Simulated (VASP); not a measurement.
Enthalpies of TiO2 started in several structure types, each of which keeps its space group, in meV/atom over the anatase form. Computed with LDA (Ceperley-Alder, Perdew-Zunger), VASP's LDA PAW potentials (set 64) (plane waves; VASP).

```
P (GPa)  anatase  rutile
-------  -------  ------
0              0      10
5              0     -19
10             0     -46
20             0     -90
30             0    -124
45             0    -159
```

Which of these forms is stable at each pressure?

The anatase form is lowest at zero pressure; rutile takes over from anatase near 2 GPa (by linear interpolation, static lattice, among these forms alone).

Structures that changed their space group on the way, and pressures that one of them lacks, are left out.
